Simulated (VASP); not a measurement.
Given:

```
CELL_PARAMETERS angstrom
      3.99212     0.00000     0.00000
      0.00000     3.99212     0.00000
      0.00000     0.00000     3.99212
ATOMIC_POSITIONS crystal
  Tl 0.00000 0.00000 0.00000
  Br 0.50000 0.50000 0.50000
```

Level of theory: r2SCAN meta-GGA, VASP's PBE PAW potentials (set 64) (plane waves; VASP). Numerical set-up: 400 eV cut-off, 8×8×8 Γ-centred mesh, tetrahedra with Blöchl corrections, potentials Tl_d Br.

Unless said otherwise, spin-orbit coupling is left out, though it shifts the bands of the heavy elements here.

Question: Give the energies of bands 7 to 13 at the high-symmetry points, in eV from the valence-band maximum.

Answer: 
| band | Γ | X | M | R |
|---|---|---|---|---|
| 7 | -4.57 | -5.53 | -3.70 | -2.73 |
| 8 | -1.31 | -0.83 | -2.91 | -1.95 |
| 9 | -1.31 | -0.83 | -2.91 | -1.95 |
| 10 | -1.31 | 0.00 | -0.75 | -1.95 |
| 11 | 7.58 | 2.33 | 5.27 | 2.56 |
| 12 | 7.58 | 6.24 | 5.27 | 2.56 |
| 13 | 7.70 | 6.24 | 7.86 | 2.56 |

The gap is direct, 2.33 eV, from the valence maximum at X to the conduction minimum at X.

The compound is TlBr in the CsCl type structure. It was relaxed first.
